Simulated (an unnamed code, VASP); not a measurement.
# PbF2 in two plane-wave programs

Aim: how closely do two programs agree when they are given the same cell, functional and k mesh? The cell is taken from a series of runs on this material, whose earlier steps may have relaxed, scaled, displaced or heated it; both programs get it as it stands.

Main program and level: unnamed code; plane waves, with VASP 6.6.1 beside it; PBEsol.

### 1. The starting structure

The cell holds 3 atoms: 1 Pb and 2 F. Its edges and angles: a = 3.922 Å, b = 3.922 Å, c = 27.600 Å, α = 90.0°, β = 90.0°, γ = 120.0°. Vacuum lies along c.

### 2. VASP: zone-centre phonons, PBEsol

Second derivatives magnify differences that forces hide, and they need a tight electronic threshold.

Lines of VASP's logs that name or quote its potential files are left out.

File INCAR:

```
SYSTEM = PbF2
PREC = Accurate
ENCUT = 600
EDIFF = 1E-08
NELM = 120
ISMEAR = 0
SIGMA = 0.01
LREAL = .FALSE.
ALGO = Normal
GGA = PS
NBANDS = 20
LORBIT = 11
LWAVE = .FALSE.
LCHARG = .FALSE.
ISIF = 2
IBRION = 8
LASPH = .TRUE.
GGA_COMPAT = .FALSE.
EFERMI = MIDGAP
NELMDL = -8
KPAR = 2
```

File POSCAR:

```
PbF2
1.0
    3.9217949026      0.0000000000      0.0000000000
   -1.9608974513      3.3963740141      0.0000000000
    0.0000000000      0.0000000000     27.6000000000
Pb F
1 2
Direct
    0.0000000000      0.0000000000      0.3623188406
    0.3333333333      0.6666666667      0.3980907034
    0.6666666667      0.3333333333      0.3265469778
```

File KPOINTS:

```
Automatic mesh
0
Gamma
9 9 1
0 0 0
```

PAW data sets: Pb_d and F (PBE family, release 64).

On the command line:

```sh
$ mpirun -np 2 vasp_std
```

Numbers of over 12 decimals in the logs are rounded to 6 here.

The log of the run:

```text
[banner, memory and clock lines left out]
running    2 mpi-ranks, on    1 nodes
 distrk:  each k-point on    1 cores,    2 groups
 distr:  one band on    1 cores,    1 groups

 POSCAR found type information on POSCAR PbF
 POSCAR found :  2 types and       3 ions
|                                                                             |
|               ----> ADVICE to this user running VASP <----                  |
|                                                                             |
|     You enforced a specific xc type in the INCAR file but a different       |
|     [... a line on the potential file left out ...]
|     I HOPE YOU KNOW WHAT YOU ARE DOING!                                     |
|                                                                             |

 LDA part: xc-table for (Slater+PW92), standard interpolation
 POSCAR, INCAR and KPOINTS ok, starting setup
 FFT: planning ... GRIDC
 FFT: planning ... GRID_SOFT
 FFT: planning ... GRID
 WAVECAR not read
 entering main loop
       N       E                     dE             d eps       ncg     rms          rms(c)
DAV:   1     0.333700057953E+03    0.33370E+03   -0.11236E+04   496   0.115E+03
DAV:   2     0.365722000288E+02   -0.29713E+03   -0.28710E+03   696   0.299E+02
DAV:   3    -0.144394522283E+02   -0.51012E+02   -0.50080E+02   568   0.150E+02
DAV:   4    -0.163292725510E+02   -0.18898E+01   -0.18868E+01   676   0.441E+01
DAV:   5    -0.163657071361E+02   -0.36435E-01   -0.36426E-01   516   0.454E+00
DAV:   6    -0.163675823726E+02   -0.18752E-02   -0.18752E-02   708   0.120E+00
DAV:   7    -0.163675940583E+02   -0.11686E-04   -0.11686E-04   544   0.659E-02
DAV:   8    -0.163675946498E+02   -0.59150E-06   -0.59155E-06   728   0.148E-02    0.754E+00
DAV:   9    -0.145096396032E+02    0.18580E+01   -0.96812E+00   708   0.243E+01    0.290E+00
DAV:  10    -0.144789684615E+02    0.30671E-01   -0.42260E-01   496   0.398E+00    0.179E+00
DAV:  11    -0.144498842491E+02    0.29084E-01   -0.15223E-01   540   0.425E+00    0.489E-01
DAV:  12    -0.144471931079E+02    0.26911E-02   -0.24007E-02   624   0.120E+00    0.124E-01
DAV:  13    -0.144485701618E+02   -0.13771E-02   -0.21613E-03   524   0.303E-01    0.434E-02
DAV:  14    -0.144485512562E+02    0.18906E-04   -0.18774E-04   600   0.103E-01    0.202E-02
[...]
DAV:  21    -0.144490018268E+02   -0.69921E-05   -0.13109E-07   612   0.235E-03    0.511E-04
DAV:  22    -0.144490092078E+02   -0.73810E-05   -0.18159E-07   492   0.172E-03    0.199E-04
DAV:  23    -0.144490127365E+02   -0.35287E-05   -0.58409E-08   504   0.117E-03    0.362E-04
DAV:  24    -0.144490132023E+02   -0.46581E-06   -0.13889E-08   528   0.873E-04    0.811E-05
DAV:  25    -0.144490135911E+02   -0.38880E-06   -0.26613E-09   480   0.339E-04    0.377E-05
DAV:  26    -0.144490136251E+02   -0.33965E-07    0.14841E-10   456   0.151E-04    0.266E-05
DAV:  27    -0.144490136619E+02   -0.36747E-07    0.16245E-10   400   0.110E-04    0.109E-05
DAV:  28    -0.144490136649E+02   -0.30673E-08    0.39381E-10   412   0.353E-05
   1 F= -.14449014E+02 E0= -.14449014E+02  d E =0.000000E+00
 Linear response reoptimize wavefunctions to high precision
DAV:   1    -0.144490136691E+02   -0.42101E-08    0.39664E-10   416   0.319E-05
DAV:   2    -0.144490136691E+02    0.10914E-10    0.41692E-10   424   0.790E-06
 Linear response DOF=           4
 Linear response progress:
  Degree of freedom:   1/  4
       N       E                     dE             d eps       ncg     rms          rms(c)
RMM:   1    -0.327690090835E+00   -0.32769E+00   -0.22309E-01  1403   0.495E+00
RMM:   2    -0.329041462394E+00   -0.13514E-02   -0.12358E-02  1582   0.957E-01    0.586E-02
RMM:   3    -0.328663302889E+00    0.37816E-03   -0.12260E-03  1613   0.258E-01    0.335E-02
RMM:   4    -0.328011015291E+00    0.65229E-03   -0.17364E-04  1691   0.102E-01    0.790E-03
RMM:   5    -0.328014889728E+00   -0.38744E-05   -0.23993E-05  1688   0.410E-02    0.384E-03
RMM:   6    -0.328010460589E+00    0.44291E-05   -0.84683E-06  1708   0.215E-02    0.141E-03
RMM:   7    -0.328020168868E+00   -0.97083E-05   -0.28409E-06  1771   0.106E-02    0.619E-04
RMM:   8    -0.328015569087E+00    0.45998E-05   -0.16687E-06  1737   0.668E-03    0.145E-04
RMM:   9    -0.328015202973E+00    0.36611E-06   -0.36385E-07  1730   0.331E-03    0.706E-05
RMM:  10    -0.328015523328E+00   -0.32035E-06   -0.29218E-07  1791   0.191E-03    0.142E-05
RMM:  11    -0.328015560590E+00   -0.37262E-07    0.70232E-08  1813   0.102E-03    0.111E-05
RMM:  12    -0.328015646179E+00   -0.85589E-07    0.39456E-08  1781   0.560E-04    0.473E-06
RMM:  13    -0.328015608200E+00    0.37979E-07    0.59104E-09  1876   0.297E-04    0.446E-06
RMM:  14    -0.328015642511E+00   -0.34312E-07   -0.17690E-10  1797   0.139E-04    0.337E-06
RMM:  15    -0.328015702445E+00   -0.59934E-07    0.85970E-10  1789   0.773E-05    0.143E-06
RMM:  16    -0.328015684397E+00    0.18048E-07    0.18187E-09  1726   0.394E-05    0.735E-07
RMM:  17    -0.328015685722E+00   -0.13249E-08    0.17916E-09  1638   0.230E-05    0.606E-07
 first order change of Fermi-energy  -0.15454E-04
 force on displaced ion       1 direction 1 :  -1.251   0.000   0.000
 Linear response progress:
  Degree of freedom:   2/  4
       N       E                     dE             d eps       ncg     rms          rms(c)
RMM:   1    -0.370758574641E+00   -0.37076E+00   -0.22418E-01   705   0.473E+00
RMM:   2    -0.373540481400E+00   -0.27819E-02   -0.11669E-02   798   0.788E-01    0.672E-02
RMM:   3    -0.373138243342E+00    0.40224E-03   -0.10716E-03   865   0.228E-01    0.503E-02
RMM:   4    -0.373055896366E+00    0.82347E-04   -0.19375E-04   853   0.973E-02    0.293E-02
RMM:   5    -0.373083392225E+00   -0.27496E-04   -0.18158E-04   891   0.902E-02    0.105E-02
RMM:   6    -0.373232295098E+00   -0.14890E-03   -0.35488E-05   878   0.407E-02    0.585E-03
RMM:   7    -0.373399514447E+00   -0.16722E-03   -0.25250E-05   907   0.243E-02    0.231E-03
RMM:   8    -0.373420597468E+00   -0.21083E-04   -0.82968E-06   872   0.147E-02    0.151E-03
RMM:   9    -0.373440662547E+00   -0.20065E-04   -0.92604E-06   874   0.124E-02    0.107E-03
RMM:  10    -0.373435586140E+00    0.50764E-05   -0.37821E-06   932   0.750E-03    0.662E-04
RMM:  11    -0.373436052854E+00   -0.46671E-06   -0.79349E-07   922   0.424E-03    0.265E-04
RMM:  12    -0.373435472617E+00    0.58024E-06   -0.52619E-07   889   0.271E-03    0.154E-04
RMM:  13    -0.373435276518E+00    0.19610E-06   -0.20681E-07   930   0.147E-03    0.133E-04
RMM:  14    -0.373436624654E+00   -0.13481E-05   -0.15160E-08   920   0.872E-04    0.409E-05
RMM:  15    -0.373436261349E+00    0.36330E-06   -0.24740E-08   903   0.521E-04    0.556E-05
RMM:  16    -0.373436138859E+00    0.12249E-06    0.30857E-08   910   0.328E-04    0.102E-05
RMM:  17    -0.373436163829E+00   -0.24969E-07    0.22534E-08   905   0.213E-04    0.112E-05
RMM:  18    -0.373436143853E+00    0.19975E-07   -0.77453E-09   903   0.151E-04    0.685E-06
RMM:  19    -0.373436136998E+00    0.68554E-08   -0.82590E-10   890   0.103E-04    0.415E-06
 first order change of Fermi-energy   0.66077E-03
 force on displaced ion       1 direction 3 :   0.000   0.000  -6.151
 Linear response progress:
  Degree of freedom:   3/  4
       N       E                     dE             d eps       ncg     rms          rms(c)
RMM:   1    -0.540841164266E+00   -0.54084E+00    0.60243E-01  3697   0.431E+00
RMM:   2    -0.528271547668E+00    0.12570E-01   -0.25681E-02  2454   0.157E+00    0.756E-02
RMM:   3    -0.529320129717E+00   -0.10486E-02   -0.74371E-03  2559   0.796E-01    0.451E-02
RMM:   4    -0.530400780633E+00   -0.10807E-02   -0.17987E-03  2562   0.352E-01    0.151E-02
RMM:   5    -0.530579805978E+00   -0.17903E-03   -0.42399E-04  2754   0.153E-01    0.746E-03
RMM:   6    -0.530607252728E+00   -0.27447E-04   -0.10183E-04  2628   0.638E-02    0.176E-03
RMM:   7    -0.530625752216E+00   -0.18499E-04   -0.19829E-05  2755   0.272E-02    0.734E-04
RMM:   8    -0.530631820428E+00   -0.60682E-05   -0.31953E-06  2922   0.100E-02    0.279E-04
RMM:   9    -0.530631167121E+00    0.65331E-06   -0.74886E-07  2972   0.447E-03    0.106E-04
RMM:  10    -0.530630330058E+00    0.83706E-06   -0.31603E-07  3089   0.219E-03    0.487E-05
RMM:  11    -0.530630536239E+00   -0.20618E-06   -0.37561E-08  3069   0.910E-04    0.308E-05
RMM:  12    -0.530631026935E+00   -0.49070E-06   -0.12307E-08  2890   0.473E-04    0.938E-06
RMM:  13    -0.530630960506E+00    0.66429E-07   -0.37883E-09  2990   0.232E-04    0.585E-06
RMM:  14    -0.530631000341E+00   -0.39835E-07    0.80328E-10  3056   0.106E-04    0.223E-06
RMM:  15    -0.530631001674E+00   -0.13331E-08   -0.21492E-09  2908   0.551E-05    0.154E-06
 first order change of Fermi-energy  -0.44876E-04
 force on displaced ion       2 direction 1 :  -2.434   0.000   0.001
 Linear response progress:
  Degree of freedom:   4/  4
       N       E                     dE             d eps       ncg     rms          rms(c)
RMM:   1    -0.559874163964E+00   -0.55987E+00    0.55626E-01   961   0.414E+00
RMM:   2    -0.551693379237E+00    0.81808E-02   -0.22102E-02   746   0.125E+00    0.714E-02
RMM:   3    -0.552497290049E+00   -0.80391E-03   -0.47222E-03   794   0.644E-01    0.444E-02
RMM:   4    -0.553199772457E+00   -0.70248E-03   -0.88539E-04   782   0.251E-01    0.213E-02
RMM:   5    -0.553603808334E+00   -0.40404E-03   -0.31618E-04   831   0.149E-01    0.755E-03
RMM:   6    -0.553530898676E+00    0.72910E-04   -0.88255E-05   815   0.743E-02    0.463E-03
RMM:   7    -0.553480366249E+00    0.50532E-04   -0.28398E-05   811   0.392E-02    0.202E-03
RMM:   8    -0.553452630406E+00    0.27736E-04   -0.12187E-05   831   0.240E-02    0.159E-03
RMM:   9    -0.553434241351E+00    0.18389E-04   -0.56016E-06   828   0.135E-02    0.823E-04
RMM:  10    -0.553415078873E+00    0.19162E-04   -0.16731E-06   819   0.776E-03    0.528E-04
RMM:  11    -0.553413502254E+00    0.15766E-05   -0.12532E-06   871   0.540E-03    0.361E-04
RMM:  12    -0.553417016456E+00   -0.35142E-05   -0.80285E-07   863   0.388E-03    0.311E-04
RMM:  13    -0.553410487891E+00    0.65286E-05   -0.27680E-07   885   0.264E-03    0.129E-04
RMM:  14    -0.553410332926E+00    0.15497E-06   -0.66664E-08   873   0.134E-03    0.108E-04
RMM:  15    -0.553409866327E+00    0.46660E-06   -0.17133E-08   864   0.102E-03    0.671E-05
RMM:  16    -0.553410539352E+00   -0.67303E-06   -0.26234E-08   877   0.598E-04    0.256E-05
RMM:  17    -0.553410271779E+00    0.26757E-06   -0.87547E-09   904   0.361E-04    0.122E-05
RMM:  18    -0.553410245584E+00    0.26195E-07   -0.57297E-09   904   0.242E-04    0.166E-05
RMM:  19    -0.553410180529E+00    0.65055E-07    0.14812E-09   905   0.153E-04    0.636E-06
RMM:  20    -0.553410105707E+00    0.74822E-07    0.94090E-10   917   0.108E-04    0.585E-06
RMM:  21    -0.553410086348E+00    0.19359E-07   -0.43673E-10   861   0.794E-05    0.246E-06
RMM:  22    -0.553410116699E+00   -0.30351E-07   -0.52974E-10   897   0.445E-05    0.134E-06
RMM:  23    -0.553410119017E+00   -0.23178E-08   -0.93643E-10   897   0.305E-05    0.126E-06
 first order change of Fermi-energy  -0.17335E+01
 force on displaced ion       2 direction 3 :   0.000   0.000  -3.419
 Linear response finished
```

OUTCAR, selected parts (step 2):

```text
ion  position               nearest neighbor table
   1  0.000  0.000  0.362-   3 2.47   2 2.47   3 2.47   2 2.47   3 2.47   2 2.47
   2  0.333  0.667  0.398-   1 2.47   1 2.47   1 2.47
   3  0.667  0.333  0.327-   1 2.47   1 2.47   1 2.47

  LATTYP: Found a hexagonal cell.
 ALAT       =     3.9217949026
 C/A-ratio  =     7.0375939297

 Subroutine GETGRP returns: Found 12 space group operations
 (whereof  6 operations were pure point group operations)

The static configuration has the point symmetry C_3v.
 The point group associated with its full space group is D_3d.

 Found     12 irreducible k-points:

   k-points           NKPTS =     12   k-points in BZ     NKDIM =     12   number of bands    NBANDS=     20

   dimension x,y,z NGX =    32 NGY =   32 NGZ =  224
   dimension x,y,z NGXF=    64 NGYF=   64 NGZF=  448

   ENCUT  =  600.0 eV  44.10 Ry    6.64 a.u.   7.83  7.83 55.12*2*pi/ulx,y,z

   NELECT =      28.0000    total number of electrons

 k-points in reciprocal lattice and weights: Automatic mesh
   0.00000000  0.00000000  0.00000000       0.012
   0.11111111 -0.00000000  0.00000000       0.074
   0.22222222 -0.00000000  0.00000000       0.074
   0.33333333  0.00000000  0.00000000       0.074
   0.44444444 -0.00000000  0.00000000       0.074
   0.11111111  0.11111111  0.00000000       0.074
   0.22222222  0.11111111  0.00000000       0.148
   0.33333333  0.11111111  0.00000000       0.148
   0.44444444  0.11111111  0.00000000       0.074
   0.22222222  0.22222222  0.00000000       0.074
   0.33333333  0.22222222  0.00000000       0.148
   0.33333333  0.33333333  0.00000000       0.025

 average (electrostatic) potential at core
       1-100.6684       2 -82.7799       3 -82.7799

  Total       -0.0572506     -0.0572506     -0.0922686      0.0000000      0.0000000     -0.0000000
  in kB       -0.2495062     -0.2495062     -0.4021194      0.0000000      0.0000000     -0.0000000
  external PRESSURE =      -0.3003773 kB  Pullay stress =       0.0000000 kB

  energy-cutoff  :      600.00
  volume of cell :      367.63
      direct lattice vectors                 reciprocal lattice vectors
     3.921794903  0.000000000  0.000000000     0.254985287  0.147215824  0.000000000
    -1.960897451  3.396374014  0.000000000     0.000000000  0.294431649  0.000000000
     0.000000000  0.000000000 27.600000000     0.000000000  0.000000000  0.036231884

 POSITION                                       TOTAL-FORCE (eV/Angst)
 -----------------------------------------------------------------------------------
      0.00000      0.00000     10.00000        -0.000000      0.000000      0.000000
     -0.00000      2.26425     10.98730         0.000000      0.000000      0.004840
      1.96090      1.13212      9.01270        -0.000000      0.000000     -0.004840
 -----------------------------------------------------------------------------------
    total drift:                                0.000000      0.000000     -0.000207

 Eigenvectors and eigenvalues of the dynamical matrix
 ----------------------------------------------------

   1 f  =    7.380580 THz    46.373553 2PiTHz  246.189656 cm-1    30.523613 meV
             X         Y         Z           dx          dy          dz
      0.000000  0.000000 10.000000    -0.000000   -0.000000   -0.000000
     -0.000000  2.264249 10.987303    -0.000013    0.707107    0.000000
      1.960897  1.132125  9.012697     0.000013   -0.707107    0.000000

   2 f  =    7.380580 THz    46.373553 2PiTHz  246.189656 cm-1    30.523613 meV
             X         Y         Z           dx          dy          dz
      0.000000  0.000000 10.000000    -0.000000   -0.000000   -0.000000
     -0.000000  2.264249 10.987303     0.707107    0.000013    0.000000
      1.960897  1.132125  9.012697    -0.707107   -0.000013   -0.000000

   3 f  =    6.965153 THz    43.763346 2PiTHz  232.332492 cm-1    28.805545 meV
             X         Y         Z           dx          dy          dz
      0.000000  0.000000 10.000000    -0.000000   -0.000000   -0.000000
     -0.000000  2.264249 10.987303     0.000000   -0.000000   -0.707107
      1.960897  1.132125  9.012697    -0.000000    0.000000    0.707107

   4 f  =    6.833707 THz    42.937449 2PiTHz  227.947937 cm-1    28.261930 meV
             X         Y         Z           dx          dy          dz
      0.000000  0.000000 10.000000    -0.000000   -0.000000    0.394150
     -0.000000  2.264249 10.987303     0.000000    0.000000   -0.649864
      1.960897  1.132125  9.012697    -0.000000   -0.000000   -0.649864

   5 f  =    3.104153 THz    19.503966 2PiTHz  103.543383 cm-1    12.837738 meV
             X         Y         Z           dx          dy          dz
      0.000000  0.000000 10.000000    -0.000005   -0.391329    0.000000
     -0.000000  2.264249 10.987303     0.000008    0.650716    0.000000
      1.960897  1.132125  9.012697     0.000008    0.650716    0.000000

   6 f  =    3.104153 THz    19.503966 2PiTHz  103.543383 cm-1    12.837738 meV
             X         Y         Z           dx          dy          dz
      0.000000  0.000000 10.000000     0.391329   -0.000005   -0.000000
     -0.000000  2.264249 10.987303    -0.650716    0.000008   -0.000000
      1.960897  1.132125  9.012697    -0.650716    0.000008   -0.000000

   7 f/i=    0.003705 THz     0.023281 2PiTHz    0.123596 cm-1     0.015324 meV
             X         Y         Z           dx          dy          dz
      0.000000  0.000000 10.000000    -0.000000   -0.000000   -0.919046
     -0.000000  2.264249 10.987303    -0.000000   -0.000000   -0.278706
      1.960897  1.132125  9.012697    -0.000000   -0.000000   -0.278706

   8 f/i=    0.007839 THz     0.049255 2PiTHz    0.261489 cm-1     0.032421 meV
             X         Y         Z           dx          dy          dz
      0.000000  0.000000 10.000000    -0.771226    0.502068   -0.000000
     -0.000000  2.264249 10.987303    -0.231901    0.150967   -0.000000
      1.960897  1.132125  9.012697    -0.231901    0.150967   -0.000000

   9 f/i=    0.007839 THz     0.049255 2PiTHz    0.261489 cm-1     0.032421 meV
             X         Y         Z           dx          dy          dz
      0.000000  0.000000 10.000000     0.502068    0.771226   -0.000000
     -0.000000  2.264249 10.987303     0.150967    0.231901   -0.000000
      1.960897  1.132125  9.012697     0.150967    0.231901   -0.000000

 ELASTIC MODULI CONTR FROM IONIC RELAXATION (kBar)
 Direction    XX          YY          ZZ          XY          YZ          ZX
 --------------------------------------------------------------------------------
 XX         -92.3685    -63.8418    -50.1651     -0.0000     20.7217      0.0000
 YY         -63.8418    -92.3685    -50.1651     -0.0000    -20.7217      0.0000
 ZZ         -50.1651    -50.1651    -32.2199     -0.0000     -0.0000      0.0000
 XY          -0.0000     -0.0000     -0.0000    -14.2633     -0.0000     24.6364
 YZ          20.7217    -20.7217     -0.0000     -0.0000    -30.1044      0.0000
 ZX           0.0000      0.0000      0.0000     24.6364      0.0000    -42.5534
 --------------------------------------------------------------------------------
```

(Part 1 of 2 ends here.)

[Lines on the potential files, build, host, timing and source positions are cut from VASP's logs without a mark.]

[Logs are printed without paths, hosts, clocks, repeated set-up lines and the standing remarks that a program may print on its own settings, such as how far it seeks lower states.]

[Hosts, paths, dates, database ids (printed as entryN), source tags and the programs' standing remarks are cut or masked in the printed files.]

[VASP runs that did not converge can be left out without a line of their own.]
